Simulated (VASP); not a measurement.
These are RPBE GGA, VASP's PBE PAW potentials (set 64) (plane waves; VASP) values and carry that method's errors.

A VASP calculation is set up with these files.

INCAR:
```
# general
SYSTEM  = HfN
PREC    = Accurate
ENCUT   = 520
LREAL   = .FALSE.   # projection in real space or not
LASPH   = .TRUE.   # aspherical one-centre terms
ICHARG  = 11

# electronic loop
EDIFF   = 1E-7   # SCF stop (eV)
NELM    = 100
ALGO    = Normal   # blocked Davidson
LMAXMIX = 6   # l cut-off of mixed one-centre charges

# smearing
ISMEAR  = 0
SIGMA   = 0.05   # width (eV)

# functional
GGA     = RP   # RPBE

# output
LWAVE   = .FALSE.
LCHARG  = .FALSE.
LORBIT  = 11
```

File KPOINTS:
```
k-points along high-symmetry lines
15
Line-mode
Reciprocal
  0.000000   0.000000   0.000000 ! GAMMA
  0.500000   0.000000   0.500000 ! X

  0.500000   0.000000   0.500000 ! X
  0.625000   0.250000   0.625000 ! U

  0.375000   0.375000   0.750000 ! K
  0.000000   0.000000   0.000000 ! GAMMA

  0.000000   0.000000   0.000000 ! GAMMA
  0.500000   0.500000   0.500000 ! L

  0.500000   0.500000   0.500000 ! L
  0.500000   0.250000   0.750000 ! W

  0.500000   0.250000   0.750000 ! W
  0.500000   0.000000   0.500000 ! X
```

POSCAR:
```
HfN
1
    0.0000000000     2.2797452575     2.2797452575
    2.2797452575     0.0000000000     2.2797452575
    2.2797452575     2.2797452575     0.0000000000
Hf N
1 1
Direct
  0.0000000000   0.0000000000   0.0000000000
  0.5000000000   0.5000000000   0.5000000000
```

POTCAR, in this order: Hf_pv N (PBE.64 set). Program: vasp_std. Read from the step before: CHGCAR.

The run wrote:

File OUTCAR:
```
 ion  position               nearest neighbor table
   1  0.000  0.000  0.000-   2 2.28   2 2.28   2 2.28   2 2.28   2 2.28   2 2.28
   2  0.500  0.500  0.500-   1 2.28   1 2.28   1 2.28   1 2.28   1 2.28   1 2.28
  LATTYP: Found a face centered cubic cell.
 ALAT       =     4.5594905150
 Subroutine PRICEL returns:
 Original cell was already a primitive cell.
 Subroutine GETGRP returns: Found 48 space group operations
The static configuration has the point symmetry O_h .
The dynamic configuration has the point symmetry O_h .
 Subroutine INISYM returns: Found 48 space group operations
   k-points           NKPTS =     90   k-points in BZ     NKDIM =     90   number of bands    NBANDS=     11
   number of dos      NEDOS =    301   number of ions     NIONS =      2
   total plane-waves  NPLWV =  13824
   dimension x,y,z NGX =    24 NGY =   24 NGZ =   24
   dimension x,y,z NGXF=    48 NGYF=   48 NGZF=   48
   ions per type =               1   1
   PREC   = accura    normal or accurate (medium, high low for compatibility)
   ISTART =      0    job   : 0-new  1-cont  2-samecut
   ICHARG =     11    charge: 1-file 2-atom 10-const
   ISPIN  =      1    spin polarized calculation?
   LNONCOLLINEAR =      F non collinear calculations
   LSORBIT =      F    spin-orbit coupling
   INIWAV =      1    electr: 0-lowe 1-rand  2-diag
   ENCUT  =  520.0 eV  38.22 Ry    6.18 a.u.   5.99  5.99  5.99*2*pi/ulx,y,z
...
```

### OSZICAR
```
       N       E                     dE             d eps       ncg     rms          rms(c)
DAV:   1     0.384906548783E+02    0.38491E+02   -0.83075E+03  1996   0.127E+03
DAV:   2    -0.162154211121E+02   -0.54706E+02   -0.50741E+02  2673   0.242E+02
DAV:   3    -0.186286711913E+02   -0.24133E+01   -0.23423E+01  2660   0.388E+01
DAV:   4    -0.186663367162E+02   -0.37666E-01   -0.37192E-01  2515   0.410E+00
DAV:   5    -0.186670795835E+02   -0.74287E-03   -0.73329E-03  2597   0.455E-01
DAV:   6    -0.186671088273E+02   -0.29244E-04   -0.29127E-04  2618   0.574E-02
DAV:   7    -0.186671091873E+02   -0.35998E-06   -0.36092E-06  2610   0.733E-03
DAV:   8    -0.186671092015E+02   -0.14227E-07   -0.14346E-07  1934   0.114E-03
   1 F= -.18667109E+02 E0= -.18665376E+02  d E =-.346542E-02
```

File OUTCAR:
```
 val. band max:        7.8839532313   @ k =   0.0357   0.0000   0.0357

 cond. band min:       7.9528921546   @ k =   0.0000   0.0000   0.0000



 k-point     1 :       0.0000    0.0000    0.0000
  band No.  band energies     occupation
      1     -23.0454      2.00000
      2     -23.0454      2.00000
      3     -23.0454      2.00000
      4      -9.1593      2.00000
      5       5.2535      2.00000
      6       5.2535      2.00000
      7       5.2535      2.00000
      8       7.9529      0.79104
      9       7.9529      0.79104
     10       7.9529      0.79104
     11       9.7810      0.00000

 k-point     2 :       0.0357    0.0000    0.0357
  band No.  band energies     occupation
      1     -23.0568      2.00000
      2     -23.0490      2.00000
      3     -23.0490      2.00000
      4      -9.1226      2.00000
      5       4.9883      2.00000
      6       5.1966      2.00000
      7       5.1966      2.00000
      8       7.8840      1.90800
      9       8.0729      0.00025
     10       8.0729      0.00025
     11       9.8722      0.00000

 k-point     3 :       0.0714    0.0000    0.0714
  band No.  band energies     occupation
      1     -23.0899      2.00000
      2     -23.0593      2.00000
      3     -23.0593      2.00000
      4      -9.0161      2.00000
      5       4.3619      2.00000
      6       5.0551      2.00000
      7       5.0551      2.00000
      8       7.6891      2.00000
      9       8.4017      0.00000
     10       8.4017      0.00000
     11       9.9963      0.00000

 k-point     4 :       0.1071    0.0000    0.1071
  band No.  band energies     occupation
      1     -23.1418      2.00000
      2     -23.0760      2.00000
      3     -23.0760      2.00000
      4      -8.8515      2.00000
      5       3.6213      2.00000
      6       4.8826      2.00000
      7       4.8826      2.00000
      8       7.3983      2.00000
      9       8.8790      0.00000
     10       8.8790      0.00000
...
```

The density is held fixed in this step, so its total energy and stress have no physical meaning. The occupations and the printed band edges come from filling only the k-points on the path: the edges mark no gap, and the Fermi level has to be taken from the self-consistent run on a regular mesh. Unless said otherwise, spin-orbit coupling is left out, though it shifts the bands of the heavy elements here.

The compound is HfN in the rock salt structure. It was relaxed first. The electron count is odd and the run is not spin-polarised, which forces a metal.
